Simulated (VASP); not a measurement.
Output of a VASP run:

**OSZICAR**
```
       N       E                     dE             d eps       ncg     rms          rms(c)
DAV:   1     0.504141737730E+03    0.50414E+03   -0.23773E+04  1204   0.131E+03
DAV:   2     0.625952499936E+01   -0.49788E+03   -0.49200E+03  1348   0.412E+02
DAV:   3    -0.365220844900E+02   -0.42782E+02   -0.42450E+02  1824   0.986E+01
DAV:   4    -0.392005146304E+02   -0.26784E+01   -0.26743E+01  1952   0.235E+01
DAV:   5    -0.393555567654E+02   -0.15504E+00   -0.15503E+00  1902   0.463E+00    0.114E+01
DAV:   6    -0.366086297987E+02    0.27469E+01   -0.15514E+01  1659   0.164E+01    0.594E+00
DAV:   7    -0.364828252242E+02    0.12580E+00   -0.17675E+00  1512   0.641E+00    0.327E+00
DAV:   8    -0.364093676975E+02    0.73458E-01   -0.33905E-01  1680   0.310E+00    0.668E-01
DAV:   9    -0.364069106732E+02    0.24570E-02   -0.11185E-01  1789   0.132E+00    0.357E-01
DAV:  10    -0.364056364755E+02    0.12742E-02   -0.30805E-02  1510   0.653E-01    0.120E-01
DAV:  11    -0.364055433633E+02    0.93112E-04   -0.34296E-03  1687   0.248E-01    0.411E-02
DAV:  12    -0.364055971085E+02   -0.53745E-04   -0.47391E-04  1733   0.794E-02    0.360E-02
DAV:  13    -0.364055736457E+02    0.23463E-04   -0.14386E-04  1528   0.449E-02    0.481E-03
DAV:  14    -0.364055746512E+02   -0.10055E-05   -0.10425E-05  1576   0.133E-02    0.212E-03
DAV:  15    -0.364055746615E+02   -0.10339E-07   -0.81774E-07  1132   0.395E-03
   1 F= -.36405575E+02 E0= -.36405002E+02  d E =-.114557E-02
```

OUTCAR:
```
------------------------ aborting loop because EDIFF is reached ----------------------------------------
  FORCE on cell =-STRESS in cart. coord.  units (eV):
  Direction    XX          YY          ZZ          XY          YZ          ZX
  --------------------------------------------------------------------------------------
  Total       -2.4369212     -2.4369212     -2.7262206      0.0000000      0.0000000      0.0000000
  in kB      -22.5268191    -22.5268191    -25.2010936      0.0000000      0.0000000      0.0000000
  external PRESSURE =     -23.4182439 kB  Pullay stress =       0.0000000 kB
  volume of cell :      173.32
      direct lattice vectors                 reciprocal lattice vectors
    -2.314647000  2.314647000  8.087656000     0.000000000  0.216015660  0.061822610
     2.314647000 -2.314647000  8.087656000     0.216015660  0.000000000  0.061822610
     2.314647000  2.314647000 -8.087656000     0.216015660  0.216015660  0.000000000
  FREE ENERGIE OF THE ION-ELECTRON SYSTEM (eV)
  ---------------------------------------------------
  free  energy   TOTEN  =       -36.4055746615 eV

  energy  without entropy=      -36.4044290958  energy(sigma->0) =      -36.40500188
```
(Selected blocks of OUTCAR.)

File POSCAR:
```
Ca4Sb2O
1
   -2.3146470000     2.3146470000     8.0876560000
    2.3146470000    -2.3146470000     8.0876560000
    2.3146470000     2.3146470000    -8.0876560000
Ca O Sb
4 1 2
Direct
  0.5000000000   0.0000000000   0.5000000000
  0.0000000000   0.5000000000   0.5000000000
  0.3332000000   0.3332000000   0.0000000000
  0.6668000000   0.6668000000   0.0000000000
  0.5000000000   0.5000000000   0.0000000000
  0.1387000000   0.1387000000   0.0000000000
  0.8613000000   0.8613000000   0.0000000000
```

Write an INCAR and KPOINTS that could have produced this output.

One answer among several that fit: the input of the run itself, LDA (Ceperley-Alder, Perdew-Zunger), plane waves, VASP's LDA PAW potentials (set 64).

INCAR:
```
SYSTEM = Ca4Sb2O
PREC = Accurate; ENCUT = 400; LREAL = .FALSE.
LASPH = .TRUE.
EDIFF = 1E-6; NELM = 100; ALGO = Normal
LMAXMIX = 4
ISMEAR = -1; SIGMA = 0.1
ISIF = 2
LWAVE = .FALSE.; LCHARG = .FALSE.
```

**KPOINTS**
```
Automatic mesh
0
Gamma
5 5 5
0 0 0
```

POTCAR, in this order: Ca_sv O Sb (LDA.64 set). Program: vasp_std.

At this cut-off the stress carries a Pulay error, which pulls relaxed volumes low.

The structure comes from a measured Ca4Sb2O entry of the Crystallography Open Database, whose conditions weren't checked. The cell was not relaxed at this level. The run is one of a series of settings (KPOINTS 5×5×5 Γ-centred mesh against the base run), some of them coarse on purpose.
